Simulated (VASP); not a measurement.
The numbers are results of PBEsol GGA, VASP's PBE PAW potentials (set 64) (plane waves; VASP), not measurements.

VASP ran on this input.

KPOINTS:
```
Automatic mesh
0
Gamma
7 7 4
0 0 0
```

**POSCAR**
```
CdI2
1
    2.1107182112    -3.6558714664     0.0000000000
    2.1107182112     3.6558714664    -0.0000000000
    0.0000000000     0.0000000000     6.8535894830
Cd I
1 2
Direct
  1.0000000000   0.0000000000   0.0000000000
  0.3333330000   0.6666670000   0.2485938319
  0.6666670000   0.3333330000   0.7514061681
```

INCAR:
```
SYSTEM = CdI2
PREC = Accurate; ENCUT = 400; LREAL = .FALSE.
LASPH = .TRUE.
EDIFF = 1E-7; NELM = 100; ALGO = Normal
LMAXMIX = 4
ISMEAR = -5
GGA = PS
ISIF = 2
LWAVE = .FALSE.; LCHARG = .TRUE.; LORBIT = 11
NEDOS = 601
```

POTCAR, in this order: Cd I (PBE.64 set). Program: vasp_std.

Output of the run:

File OUTCAR:
```
 ion  position               nearest neighbor table
   1  0.000  0.000  0.000-   2 2.97   3 2.97   3 2.97   2 2.97   3 2.97   2 2.97
   2  0.333  0.667  0.249-   1 2.97   1 2.97   1 2.97
   3  0.667  0.333  0.751-   1 2.97   1 2.97   1 2.97
  LATTYP: Found a hexagonal cell.
 ALAT       =     4.2214366685
 C/A-ratio  =     1.6235206214
 Subroutine PRICEL returns:
 Original cell was already a primitive cell.
 Subroutine GETGRP returns: Found 12 space group operations
The static configuration has the point symmetry D_3d.
The dynamic configuration has the point symmetry D_3d.
 Subroutine INISYM returns: Found 12 space group operations
 Subroutine IBZKPT returns following result:
 Found     28 irreducible k-points:

 Following reciprocal coordinates:
            Coordinates               Weight
  0.000000  0.000000  0.000000      1.000000
  0.142857 -0.000000  0.000000      6.000000
  0.285714 -0.000000  0.000000      6.000000
  0.428571 -0.000000  0.000000      6.000000
  0.142857  0.142857  0.000000      6.000000
  0.285714  0.142857  0.000000     12.000000
  0.428571  0.142857  0.000000      6.000000
  0.285714  0.285714  0.000000      6.000000
  0.000000  0.000000  0.250000      2.000000
  0.142857 -0.000000  0.250000      6.000000
 -0.000000  0.142857  0.250000      6.000000
  0.285714 -0.000000  0.250000      6.000000
 -0.000000  0.285714  0.250000      6.000000
  0.428571 -0.000000  0.250000      6.000000
 -0.000000  0.428571  0.250000      6.000000
  0.142857  0.142857  0.250000     12.000000
  0.285714  0.142857  0.250000     12.000000
 -0.142857  0.428571  0.250000     12.000000
  0.428571  0.142857  0.250000     12.000000
  0.285714  0.285714  0.250000     12.000000
  0.000000  0.000000  0.500000      1.000000
  0.142857 -0.000000  0.500000      6.000000
  0.285714 -0.000000  0.500000      6.000000
  0.428571 -0.000000  0.500000      6.000000
  0.142857  0.142857  0.500000      6.000000
  0.285714  0.142857  0.500000     12.000000
  0.428571  0.142857  0.500000      6.000000
  0.285714  0.285714  0.500000      6.000000
   k-points           NKPTS =     28   k-points in BZ     NKDIM =     28   number of bands    NBANDS=     17
   number of dos      NEDOS =    601   number of ions     NIONS =      3
   total plane-waves  NPLWV =  37632
   dimension x,y,z NGX =    28 NGY =   28 NGZ =   48
   dimension x,y,z NGXF=    56 NGYF=   56 NGZF=   96
   ions per type =               1   2
   PREC   = accura    normal or accurate (medium, high low for compatibility)
   ISTART =      0    job   : 0-new  1-cont  2-samecut
   ICHARG =      2    charge: 1-file 2-atom 10-const
   ISPIN  =      1    spin polarized calculation?
   LNONCOLLINEAR =      F non collinear calculations
   LSORBIT =      F    spin-orbit coupling
   INIWAV =      1    electr: 0-lowe 1-rand  2-diag
   ENCUT  =  400.0 eV  29.40 Ry    5.42 a.u.   6.88  6.88 11.18*2*pi/ulx,y,z
   NELM   =    100;   NELMIN=  2; NELMDL= -5     # of ELM steps
   EDIFF  = 0.1E-06   stopping-criterion for ELM
   LREAL  =      F    real-space projection
   NLSPLINE    = F    spline interpolate recip. space projectors
   LMAXMIX     =    4 max onsite mixed and CHGCAR
   VOSKOWN=      0    Vosko Wilk Nusair interpolation
   EDIFFG = 0.1E-05   stopping-criterion for IOM
   NSW    =      0    number of steps for IOM
   NBLOCK =      1;   KBLOCK =      1    inner block; outer block
   IBRION =     -1    ionic relax: 0-MD 1-quasi-New 2-CG
   NFREE  =      0    steps in history (QN), initial steepest desc. (CG)
   ISIF   =      2    stress and relaxation
   ISYM   =      2    0-nonsym 1-usesym 2-fastsym
   TEIN   =    0.0    initial temperature
   TEBEG  =    0.0;   TEEND  =   0.0 temperature during run
...
```

### OSZICAR
```
       N       E                     dE             d eps       ncg     rms          rms(c)
DAV:   1     0.141745546912E+03    0.14175E+03   -0.10112E+04   952   0.106E+03
DAV:   2     0.883864359098E+00   -0.14086E+03   -0.13869E+03  1194   0.258E+02
DAV:   3    -0.658943946072E+01   -0.74733E+01   -0.74627E+01  1144   0.610E+01
DAV:   4    -0.670389762045E+01   -0.11446E+00   -0.11444E+00  1480   0.669E+00
DAV:   5    -0.670424558888E+01   -0.34797E-03   -0.34796E-03  1242   0.380E-01    0.701E+00
DAV:   6    -0.640035233132E+01    0.30389E+00   -0.73282E-01  1000   0.986E+00    0.570E+00
DAV:   7    -0.637594753900E+01    0.24405E-01   -0.22629E-01  1095   0.323E+00    0.220E+00
DAV:   8    -0.637422388955E+01    0.17236E-02   -0.31207E-02  1074   0.217E+00    0.400E-01
DAV:   9    -0.637397566778E+01    0.24822E-03   -0.27913E-03  1197   0.638E-01    0.139E-01
DAV:  10    -0.637396976619E+01    0.59016E-05   -0.29111E-04  1108   0.175E-01    0.371E-02
DAV:  11    -0.637397385791E+01   -0.40917E-05   -0.16971E-05  1225   0.367E-02    0.165E-02
DAV:  12    -0.637397429620E+01   -0.43829E-06   -0.14035E-06  1182   0.927E-03    0.958E-03
DAV:  13    -0.637397419223E+01    0.10397E-06   -0.78036E-07  1149   0.856E-03    0.921E-04
DAV:  14    -0.637397415921E+01    0.33021E-07   -0.41806E-08   617   0.233E-03
   1 F= -.63739742E+01 E0= -.63739742E+01  d E =0.000000E+00
```

### OUTCAR
```
------------------------ aborting loop because EDIFF is reached ----------------------------------------
  FORCE on cell =-STRESS in cart. coord.  units (eV):
  Direction    XX          YY          ZZ          XY          YZ          ZX
  --------------------------------------------------------------------------------------
  Total       -0.0079076     -0.0079076      0.0441832      0.0000000      0.0000000      0.0000000
  in kB       -0.1197811     -0.1197811      0.6692653      0.0000000      0.0000000      0.0000000
  external PRESSURE =       0.1432344 kB  Pullay stress =       0.0000000 kB
  volume of cell :      105.77
      direct lattice vectors                 reciprocal lattice vectors
     2.110718211 -3.655871466  0.000000000     0.236886192 -0.136766296  0.000000000
     2.110718211  3.655871466  0.000000000     0.236886192  0.136766296  0.000000000
     0.000000000  0.000000000  6.853589483     0.000000000  0.000000000  0.145908943
  FREE ENERGIE OF THE ION-ELECTRON SYSTEM (eV)
  ---------------------------------------------------
  free  energy   TOTEN  =        -6.3739741592 eV

  energy  without entropy=       -6.3739741592  energy(sigma->0) =       -6.37397416

 total charge

# of ion       s       p       d       tot
------------------------------------------
    1        0.392   0.253   9.568  10.213
    2        1.514   2.757   0.016   4.286
    3        1.514   2.757   0.016   4.286
--------------------------------------------------
tot          3.419   5.767   9.599  18.785
```
(Selected blocks of OUTCAR.)

Without a dispersion term in the relaxation, distances and binding between the weakly bound layers, chains or molecules are unreliable, and so is what depends on them.

The compound is CdI2 in the 1T layered structure. It was relaxed first.
